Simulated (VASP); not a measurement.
All values below come from PBEsol GGA, VASP's PBE PAW potentials (set 64) (plane waves; VASP).

VASP input:

### POSCAR
```
ScIn3
1.0
  4.4956900000   0.0000000000   0.0000000000
  0.0000000000   4.4956900000   0.0000000000
  0.0000000000   0.0000000000   4.4956900000
Sc In
1 3
Direct
  0.0000000000   0.0000000000   0.0000000000
  0.0000000000   0.5000000000   0.5000000000
  0.5000000000   0.0000000000   0.5000000000
  0.5000000000   0.5000000000   0.0000000000
```

### INCAR
```
SYSTEM = ScIn3
PREC = Accurate
ENCUT = 300
EDIFF = 1E-6
NELM = 100
ALGO = Normal
LREAL = .FALSE.
LASPH = .TRUE.
ISMEAR = -1
SIGMA = 0.1
GGA = PS
LMAXMIX = 4
LWAVE = .FALSE.
LCHARG = .FALSE.
ISIF = 2
```

### KPOINTS
```
Automatic mesh
0
Gamma
4 4 4
0 0 0
```

POTCAR, in this order: Sc_sv In_d (PBE.64 set). Program: vasp_std.

Output

**OSZICAR**
```
       N       E                     dE             d eps       ncg     rms          rms(c)
DAV:   1     0.432725713523E+03    0.43273E+03   -0.17721E+04   600   0.157E+03
DAV:   2     0.218303484630E+02   -0.41090E+03   -0.40641E+03   600   0.495E+02
DAV:   3    -0.171389683899E+02   -0.38969E+02   -0.38199E+02   774   0.181E+02
DAV:   4    -0.184756385744E+02   -0.13367E+01   -0.13320E+01   800   0.369E+01
DAV:   5    -0.185248847431E+02   -0.49246E-01   -0.49234E-01   944   0.667E+00    0.884E+00
DAV:   6    -0.172146773614E+02    0.13102E+01   -0.53303E+00   812   0.169E+01    0.311E+00
DAV:   7    -0.171377498682E+02    0.76927E-01   -0.34156E-01   814   0.559E+00    0.171E+00
DAV:   8    -0.171087084716E+02    0.29041E-01   -0.97128E-02   782   0.280E+00    0.481E-01
DAV:   9    -0.171067299206E+02    0.19786E-02   -0.21224E-02   790   0.158E+00    0.174E-01
DAV:  10    -0.171062686664E+02    0.46125E-03   -0.31764E-03   944   0.478E-01    0.902E-02
DAV:  11    -0.171062798217E+02   -0.11155E-04   -0.19640E-04   816   0.124E-01    0.236E-02
DAV:  12    -0.171062746289E+02    0.51928E-05   -0.27395E-05   798   0.561E-02    0.111E-02
DAV:  13    -0.171062738130E+02    0.81592E-06   -0.67060E-06   780   0.195E-02
   1 F= -.17106274E+02 E0= -.17072958E+02  d E =-.666314E-01
```

OUTCAR:
```
------------------------ aborting loop because EDIFF is reached ----------------------------------------
  FORCE on cell =-STRESS in cart. coord.  units (eV):
  Direction    XX          YY          ZZ          XY          YZ          ZX
  --------------------------------------------------------------------------------------
  Total       -0.9988068     -0.9988068     -0.9988068      0.0000000      0.0000000     -0.0000000
  in kB      -17.6117699    -17.6117699    -17.6117699      0.0000000      0.0000000     -0.0000000
  external PRESSURE =     -17.6117699 kB  Pullay stress =       0.0000000 kB
  volume of cell :       90.86
      direct lattice vectors                 reciprocal lattice vectors
     4.495690000  0.000000000  0.000000000     0.222435266  0.000000000  0.000000000
     0.000000000  4.495690000  0.000000000     0.000000000  0.222435266  0.000000000
     0.000000000  0.000000000  4.495690000     0.000000000  0.000000000  0.222435266
 POSITION                                       TOTAL-FORCE (eV/Angst)
 -----------------------------------------------------------------------------------
      0.00000      0.00000      0.00000         0.000000      0.000000      0.000000
      0.00000      2.24784      2.24784         0.000000      0.000000      0.000000
      2.24784      0.00000      2.24784         0.000000      0.000000      0.000000
      2.24784      2.24784      0.00000         0.000000      0.000000      0.000000
 -----------------------------------------------------------------------------------
    total drift:                                0.000000      0.000000      0.000000
  FREE ENERGIE OF THE ION-ELECTRON SYSTEM (eV)
  ---------------------------------------------------
  free  energy   TOTEN  =       -17.1062738130 eV

  energy  without entropy=      -17.0396423976  energy(sigma->0) =      -17.07295811
```
(Selected blocks of OUTCAR.)

**OUTCAR**
```
 val. band max:        7.8415924856   @ k =   0.2500   0.0000   0.0000

 cond. band min:       7.9765789329   @ k =   0.5000   0.2500   0.0000


 Fermi energy:         7.9196378272

 k-point     1 :       0.0000    0.0000    0.0000
  band No.  band energies     occupation
      1     -41.8568      2.00000
      2     -20.6010      2.00000
      3     -20.6010      2.00000
      4     -20.6010      2.00000
      5      -6.9665      2.00000
      6      -6.9441      2.00000
      7      -6.9441      2.00000
      8      -6.9441      2.00000
      9      -6.7129      2.00000
     10      -6.7129      2.00000
     11      -6.5098      2.00000
     12      -6.5098      2.00000
     13      -6.5098      2.00000
     14      -6.4128      2.00000
     15      -6.4128      2.00000
     16      -6.2280      2.00000
     17      -6.1995      2.00000
     18      -6.1995      2.00000
     19      -6.1995      2.00000
     20      -1.8742      2.00000
     21       5.3368      2.00000
     22       5.3368      2.00000
     23       6.0103      2.00000
     24       6.0103      2.00000
     25       6.0103      2.00000
     26       9.2127      0.00000
     27       9.2127      0.00000
     28       9.2127      0.00000
     29      10.3137      0.00000
     30      10.6202      0.00000

 k-point     2 :       0.2500    0.0000    0.0000
  band No.  band energies     occupation
      1     -41.8567      2.00000
      2     -20.6062      2.00000
      3     -20.6015      2.00000
      4     -20.6015      2.00000
      5      -6.9256      2.00000
      6      -6.8927      2.00000
      7      -6.8519      2.00000
      8      -6.8519      2.00000
      9      -6.6940      2.00000
     10      -6.6465      2.00000
     11      -6.5287      2.00000
     12      -6.5098      2.00000
     13      -6.5098      2.00000
     14      -6.4713      2.00000
     15      -6.4117      2.00000
     16      -6.3158      2.00000
     17      -6.3158      2.00000
     18      -6.2808      2.00000
...
```

At this cut-off the stress carries a Pulay error, which pulls relaxed volumes low.  Unless said otherwise, spin-orbit coupling is left out, though it shifts the bands of the heavy elements here.

The structure comes from a computed database's ScIn3 entry (Pm-3m); how it stands against other phases isn't given here. The cell was not relaxed at this level. ScIn3 is a metal here: the "val. band max" and "cond. band min" lines only give the mesh's levels just below and above the Fermi energy, and the space between them is no band gap. The k-mesh is coarse (spacing up to 0.35 per Å, 2π included), so the numbers may not be converged in it. The run is one of a series of settings (KPOINTS 4×4×4 Γ-centred mesh against the base run), some of them coarse on purpose.
